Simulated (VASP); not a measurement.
SrTe (rock salt):

```yaml
crystal:
  lattice:
    - [0.00000, 3.33000, 3.33000]
    - [3.33000, 0.00000, 3.33000]
    - [3.33000, 3.33000, 0.00000]
  atoms:
    - { symbol: Sr, position: [0.00000, 0.00000, 0.00000] }
    - { symbol: Te, position: [0.50000, 0.50000, 0.50000] }
```

The lowest empty band near X, direction across the valley's axis, from PBE with spin-orbit coupling in VASP (PAW); its two spin partners are averaged. The gap over the points computed is 1.42 eV, and the next band on that side lies 2.21 eV away at the edge.

Run with 400 eV cut-off, 8×8×8 Γ-centred mesh, Gaussian smearing of 0.050 eV, potentials Sr_sv Te.

```json
[
 {"distance from the edge in k (1/Å)": "0.018", "distance in energy (meV)": "4.9"},
 {"distance from the edge in k (1/Å)": "0.025", "distance in energy (meV)": "9.5"},
 {"distance from the edge in k (1/Å)": "0.035", "distance in energy (meV)": "18.5"},
 {"distance from the edge in k (1/Å)": "0.050", "distance in energy (meV)": "37.5"},
 {"distance from the edge in k (1/Å)": "0.070", "distance in energy (meV)": "72.8"}
]
```

Task: Fit E(1 + αE) = ħ²k²/2m* (ħ²/2m0 = 3.810 eV Å²) and predict the row at 0.095 1/Å.

Result: Least squares on the energies gives the electron mass m* = 0.251 m0 and α = 0.30 per eV, and so 131.8 meV. The run gave 132.1 meV, +0.3 meV from the fit.

Left out are points under 3 meV from the edge, since the levels carry 0.1 meV, and points farther than half the way to the next band.

The compound is SrTe in the rock salt structure. The cell was not relaxed at this level.
